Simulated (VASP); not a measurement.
The cell holds one CaS (rock salt) (110) slab, with vacuum along c, ions free to move until forces fall under 0.03 eV/Å, no reconstruction beyond this cell, dipole correction on. Ionisation potential and electron affinity count from the cell's own band edges, surface states included.

Data:

```
CELL_PARAMETERS angstrom
      4.04210     0.00000     0.00000
      0.00000     5.71639     0.00000
      0.00000     0.00000    27.19586
ATOMIC_POSITIONS crystal
  Ca 0.00000 0.00000 0.32077
  Ca 0.50000 0.50000 0.38370
  Ca 0.00000 0.00000 0.46527
  Ca 0.50000 0.50000 0.53473
  Ca 0.00000 0.00000 0.61630
  Ca 0.50000 0.50000 0.67923
  S  0.50000 0.00000 0.38774
  S  0.00000 0.50000 0.31371
  S  0.50000 0.00000 0.53755
  S  0.00000 0.50000 0.46245
  S  0.50000 0.00000 0.68629
  S  0.00000 0.50000 0.61226
```

Calculation: PBE GGA, VASP's PBE PAW potentials (set 64) (plane waves; VASP 6.6.1). Settings: 400 eV cut-off, 5×4×1 Γ-centred mesh, Gaussian smearing of 0.050 eV, potentials Ca_sv S.

Slab and bulk use different k-meshes, so the surface energy is good to a few per cent at best.

**Question.** Predict its surface energy, ionisation potential, electron affinity.

**Answer.** 
The surface energy comes out as 57 meV/Å^2 and the ionisation potential is 4.46 eV. The electron affinity is 2.27 eV.

The cell is a thin slab with vacuum, built from CaS (rock salt): (110) face.
